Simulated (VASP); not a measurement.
# Te2W in VASP: single point with PBEsol+D4

Aim: the single point of Te2W with PBEsol+D4.

All numbers are computed with VASP 6.6.1; they aren't measurements. Logs are shortened: lines on timing, memory, paths and dates and some standing lists are left out, and cuts for length are marked.

**1. The slab as given**

The cell holds a slab with vacuum, 3 atoms: a = 3.411 Å, b = 3.411 Å, c = 25.320 Å, α = 90.00°, β = 90.00°, γ = 120.00°.

The cell was built by a generator and needn't be a form met in nature.

**2. Single point, PBEsol+D4**

Contents of INCAR:

```
SYSTEM = Te2W
  PREC = Accurate
  ENCUT = 520
  EDIFF = 1E-7
  ISMEAR = 0
  SIGMA = 0.04
  LREAL = .FALSE.
  LASPH = .TRUE.
  NELM = 100
  ALGO = Normal
  ISIF = 2
  LWAVE = .FALSE.
  LCHARG = .TRUE.
  LDIPOL = .TRUE.
  IDIPOL = 3
  DIPOL = 0.5 0.5 0.357
  GGA = PS
  IVDW = 13
  LELF = .TRUE.
  LVHAR = .TRUE.
  LVACPOTAV = .TRUE.
  NBANDS = 20
```

Contents of KPOINTS:

```
regular mesh
0
G
  12 12 1
  0 0 0
```

Contents of POSCAR:

```
Te2W
1.0
    3.4112733953      0.0000000000      0.0000000000
   -1.7056366976      2.9542494195      0.0000000000
    0.0000000000      0.0000000000     25.3200000000
Te W
2 1
Direct
    0.6666666667      0.3333333333      0.2843213336
    0.6666666667      0.3333333333      0.4298279293
    0.3333333333      0.6666666667      0.3570633396
```

Potentials or basis: VASP PAW PBE potentials, release 64 (Te, W_sv).

Command:

```console
$ cat potpaw_PBE.64/Te/POTCAR potpaw_PBE.64/W_sv/POTCAR > POTCAR
$ mpirun -np 1 vasp_std > vasp.out
```

OUTCAR:

```text
SYSTEM = Te2W
   PREC = Accurate
   ENCUT = 520
   EDIFF = 1E-7
   ISMEAR = 0
   LREAL = .FALSE.
   LASPH = .TRUE.
   NELM = 100
   ISIF = 2
   GGA = PS
   IVDW = 13

 ion  position               nearest neighbor table
   1  0.667  0.333  0.284-   3 2.70   3 2.70   3 2.70
   2  0.667  0.333  0.430-   3 2.70   3 2.70   3 2.70
   3  0.333  0.667  0.357-   1 2.70   1 2.70   1 2.70   2 2.70   2 2.70   2 2.70

  LATTYP: Found a hexagonal cell.
 ALAT       =     3.4112733953
 C/A-ratio  =     7.4224481787

  Lattice vectors:

 A1 = (   3.4112733953,   0.0000000000,   0.0000000000)
 A2 = (  -1.7056366976,   2.9542494195,   0.0000000000)
 A3 = (   0.0000000000,   0.0000000000,  25.3200000000)

Analysis of symmetry for initial positions (statically):
=====================================================================
 Subroutine PRICEL returns:
 Original cell was already a primitive cell.

 Routine SETGRP: Setting up the symmetry group for a
 hexagonal supercell.

 Subroutine GETGRP returns: Found  6 space group operations
 (whereof  6 operations were pure point group operations)
 out of a pool of 24 trial point group operations.

The static configuration has the point symmetry C_3v.

Analysis of symmetry for dynamics (positions and initial velocities):
=====================================================================
 Subroutine PRICEL returns:
 Original cell was already a primitive cell.

 Routine SETGRP: Setting up the symmetry group for a
 hexagonal supercell.

 Subroutine GETGRP returns: Found  6 space group operations
 (whereof  6 operations were pure point group operations)
 out of a pool of 24 trial point group operations.

The dynamic configuration has the point symmetry C_3v.

 Subroutine INISYM returns: Found  6 space group operations
 (whereof  6 operations are pure point group operations),
 and found     1 'primitive' translations

----------------------------------------------------------------------------------------

                                     Primitive cell

  volume of cell :     255.1687

  direct lattice vectors                    reciprocal lattice vectors
     3.411273395  0.000000000  0.000000000     0.293145663  0.169247727  0.000000000
    -1.705636698  2.954249419  0.000000000     0.000000000  0.338495455  0.000000000
     0.000000000  0.000000000 25.320000000     0.000000000  0.000000000  0.039494471

  length of vectors
     3.411273395  3.411273395 25.320000000     0.338495455  0.338495455  0.039494471

  position of ions in fractional coordinates (direct lattice)
     0.666666667  0.333333333  0.284321334
     0.666666667  0.333333333  0.429827929
     0.333333333  0.666666667  0.357063340

  ion indices of the primitive-cell ions
   primitive index   ion index
                 1           1
                 2           2
                 3           3

----------------------------------------------------------------------------------------

 KPOINTS: regular mesh

Automatic generation of k-mesh.
 Grid dimensions read from file:
 generate k-points for:   12   12    1

 Generating k-lattice:

  Cartesian coordinates                     Fractional coordinates (reciprocal lattice)
     0.024428805  0.014103977  0.000000000     0.083333333  0.000000000  0.000000000
     0.000000000  0.028207955  0.000000000     0.000000000  0.083333333  0.000000000
     0.000000000  0.000000000  0.039494471     0.000000000  0.000000000  1.000000000

  Length of vectors
     0.028207955  0.028207955  0.039494471

  Shift w.r.t. Gamma in fractional coordinates (k-lattice)
     0.000000000  0.000000000  0.000000000

 Subroutine IBZKPT returns following result:
 ===========================================

 Found     19 irreducible k-points:

 Following reciprocal coordinates:
            Coordinates               Weight
  0.000000  0.000000  0.000000      1.000000
  0.083333  0.000000  0.000000      6.000000
  0.166667  0.000000  0.000000      6.000000
  0.250000 -0.000000  0.000000      6.000000
  0.333333  0.000000  0.000000      6.000000
  0.416667 -0.000000  0.000000      6.000000
[... 11 lines left out ...]
  0.333333  0.250000  0.000000     12.000000
  0.333333  0.333333  0.000000      2.000000
   k-points           NKPTS =     19   k-points in BZ     NKDIM =     19   number of bands    NBANDS=     20
   number of dos      NEDOS =    301   number of ions     NIONS =      3
   total plane-waves  NPLWV = 150528
   dimension x,y,z NGX =    28 NGY =   28 NGZ =  192
   dimension x,y,z NGXF=    56 NGYF=   56 NGZF=  384
   ions per type =               2   1
   NGX,Y,Z   is equivalent  to a cutoff of  13.65, 13.65, 12.61 a.u.
   NGXF,Y,Z  is equivalent  to a cutoff of  27.29, 27.29, 25.21 a.u.
 SYSTEM =  Te2W
   PREC   = accura    normal or accurate (medium, high low for compatibility)
   ISTART =      0    job   : 0-new  1-cont  2-samecut
   ICHARG =      2    charge: 1-file 2-atom 10-const
   ISPIN  =      1    spin polarized calculation?
   LNONCOLLINEAR =      F non collinear calculations
   LSORBIT =      F    spin-orbit coupling
   LASPH  =      T    aspherical Exc in radial PAW
   ENCUT  =  520.0 eV  38.22 Ry    6.18 a.u.   6.34  6.34 47.08*2*pi/ulx,y,z
   NELM   =    100;   NELMIN=  2; NELMDL= -5     # of ELM steps
   EDIFF  = 0.1E-06   stopping-criterion for ELM
   LREAL  =      F    real-space projection
   EDIFFG = 0.1E-05   stopping-criterion for IOM
   NSW    =      0    number of steps for IOM
   IBRION =     -1    ionic relax: 0-MD 1-quasi-New 2-CG
   NFREE  =      0    steps in history (QN), initial steepest desc. (CG)
   ISIF   =      2    stress and relaxation
   ISYM   =      2    0-nonsym 1-usesym 2-fastsym
   POTIM  = 0.5000    time-step for ionic-motion
   TEBEG  =    0.0;   TEEND  =   0.0 temperature during run
   PSTRESS=    0.0 pullay stress
   NELECT =      26.0000    total number of electrons
   NUPDOWN=      -1.0000    fix difference up-down
   EMIN   =  10.00;   EMAX   =-10.00  energy-range for DOS
   EFERMI =   0.00;   METHOD = LEGACY
   ISMEAR =     0;   SIGMA  =   0.04  broadening in eV -4-tet -1-fermi 0-gaus
   EFERMI_NEDOS =   21; number of points for ismear=-14 and -15
   IALGO  =     38    algorithm
   IMIX   =      4    mixing-type and parameters
     AMIX     =   0.40;   BMIX     =  1.00
     AMIX_MAG =   1.60;   BMIX_MAG =  1.00
  volume/ion in A,a.u.               =      85.06       573.99
  Fermi-wavevector in a.u.,A,eV,Ry     =   0.764640  1.444959  7.954970  0.584674
  Thomas-Fermi vector in A             =   1.864586
   LORBIT       =      0    0 simple, 1 ext, 2 COOP (PROOUT), +10 PAW based schemes
   GGA     = PS    functional components
   LHFCALC =     F    Hartree Fock is set to
   AEXX    =    0.0000 exact exchange contribution
   IVDW    =    13    specifies the selected vdW correction
   LEPSILON=     F    determine dielectric tensor
   LRPA    =     F    only Hartree local field effects (RPA)
 non-spin polarized calculation
 Gauss-broadening in eV      SIGMA  =   0.04
  energy-cutoff  :      520.00
  volume of cell :      255.17
 maximum number of plane-waves:      6919
 NGX is ok and might be reduce to    28
   NGX = 13   NGY = 13   NGZ = 95

 dipolmoment           0.000000      0.000000      0.000005 electrons x Angstroem

 number of electron      25.9999999 magnetization

 dipolmoment           0.000000      0.000000     -0.000040 electrons x Angstroem

 Free energy of the ion-electron system (eV)
  ---------------------------------------------------
  ext. energy  EPLUGINS =         0.00000000
  ---------------------------------------------------
  free energy    TOTEN  =       -20.98923176 eV

  energy without entropy =      -20.98923176  energy(sigma->0) =      -20.98923176

 E-fermi :  -0.8185     XC(G=0):  -3.4674

 val. band max:       -1.0233853827   @ k =   0.3333   0.3333   0.0000
 cond. band min:       0.2465179106   @ k =   0.1667   0.1667   0.0000
 fundamental gap:      1.2699032933
 Fermi energy:        -0.8185334908

 k-point     1 :       0.0000    0.0000    0.0000
  band No.  band energies     occupation
      1     -74.7573      2.00000
      2     -39.0605      2.00000
      3     -38.9051      2.00000
      4     -38.9051      2.00000
      5     -14.5102      2.00000
      6     -13.3517      2.00000
[... 12 lines left out ...]
     19       3.2796      0.00000
     20       3.8188      0.00000

 k-point     2 :       0.0833    0.0000    0.0000
  band No.  band energies     occupation
      1     -74.7569      2.00000
      2     -39.0584      2.00000
      3     -38.9157      2.00000
      4     -38.9076      2.00000
      5     -14.3937      2.00000
      6     -13.2728      2.00000
[... 12 lines left out ...]
     19       3.4118      0.00000
     20       3.9541      0.00000

 k-point     3 :       0.1667    0.0000    0.0000
  band No.  band energies     occupation
      1     -74.7558      2.00000
      2     -39.0526      2.00000
      3     -38.9445      2.00000
      4     -38.9145      2.00000
      5     -14.0532      2.00000
      6     -13.0422      2.00000
[... 12 lines left out ...]
     19       3.7889      0.00000
     20       4.3013      0.00000

 k-point     4 :       0.2500   -0.0000    0.0000
  band No.  band energies     occupation
      1     -74.7542      2.00000
      2     -39.0446      2.00000
      3     -38.9835      2.00000
      4     -38.9238      2.00000
      5     -13.5185      2.00000
      6     -12.6830      2.00000
[... 314 lines left out ...]
 k-point    18 :       0.3333    0.2500    0.0000
  band No.  band energies     occupation
      1     -74.7506      2.00000
      2     -39.0338      2.00000
      3     -39.0257      2.00000
      4     -38.9872      2.00000
      5     -11.6328      2.00000
      6     -11.4735      2.00000
[... 12 lines left out ...]
     19       4.8137      0.00000
     20       5.9994      0.00000

 k-point    19 :       0.3333    0.3333    0.0000
  band No.  band energies     occupation
      1     -74.7504      2.00000
      2     -39.0247      2.00000
      3     -39.0215      2.00000
      4     -39.0060      2.00000
      5     -11.4883      2.00000
      6     -11.3808      2.00000
[... 12 lines left out ...]
     19       4.2477      0.00000
     20       6.0280      0.00000

------------------------ aborting loop because EDIFF is reached ----------------------------------------

 vacuum level on the upper side and lower side of the slab       (xc-potential included)        -0.128        -0.125

  DFT-D4 for vdW energy calculation

  Edisp (eV):   -0.71562

  FORCE on cell =-STRESS in cart. coord.  units (eV):
  Direction    XX          YY          ZZ          XY          YZ          ZX
  --------------------------------------------------------------------------------------
  -------------------------------------------------------------------------------------
  Total       1.30665     1.30665     0.12469     0.00000    -0.00000    -0.00000
  in kB       8.20431     8.20431     0.78294     0.00000    -0.00000    -0.00000
  external pressure =        5.73 kB  Pullay stress =        0.00 kB

 VOLUME and BASIS-vectors are now :
 -----------------------------------------------------------------------------
  energy-cutoff  :      520.00
  volume of cell :      255.17
      direct lattice vectors                 reciprocal lattice vectors
     3.411273395  0.000000000  0.000000000     0.293145663  0.169247727  0.000000000
    -1.705636698  2.954249419  0.000000000     0.000000000  0.338495455  0.000000000
     0.000000000  0.000000000 25.320000000     0.000000000  0.000000000  0.039494471

 POSITION                                       TOTAL-FORCE (eV/Angst)
 -----------------------------------------------------------------------------------
      1.70564      0.98475      7.19902         0.000000     -0.000000     -0.039002
      1.70564      0.98475     10.88324        -0.000000      0.000000      0.031758
     -0.00000      1.96950      9.04084        -0.000000     -0.000000      0.007243
 -----------------------------------------------------------------------------------
    total drift:                                0.000000     -0.000000      0.000214

  FREE ENERGIE OF THE ION-ELECTRON SYSTEM (eV)
  ---------------------------------------------------
  free  energy   TOTEN  =       -21.7048525920 eV

  energy  without entropy=      -21.7048525920  energy(sigma->0) =      -21.70485259

 vacuum level on the upper side and lower side of the slab         3.664         3.665
```

It took 1.9 min on 1 thread of AMD EPYC 9R45 (Zen 5), shared host; peak memory 0.4 GiB.

Results:

```yaml
Free_energy: -21.7049 eV
Largest_force: 0.039 eV/Å
Band_gap_on_the_k_mesh: 1.27 eV, indirect (least direct gap 1.51 eV)
Dispersion_energy_per_atom: -0.239 eV
Ionisation_potential_of_the_upper_face: 4.69 eV
```

Forces in eV/Å, atoms in the order of the input:
```
Te   0.000  0.000 -0.039
Te   0.000  0.000  0.032
W    0.000  0.000  0.007
```

Caveat: the PAW data sets were made with another functional, which shifts forces and pressure a little; spin-orbit coupling is left out, which moves the levels of the heavy elements. PBEsol gaps usually lie below the measured ones, often by a third to a half.
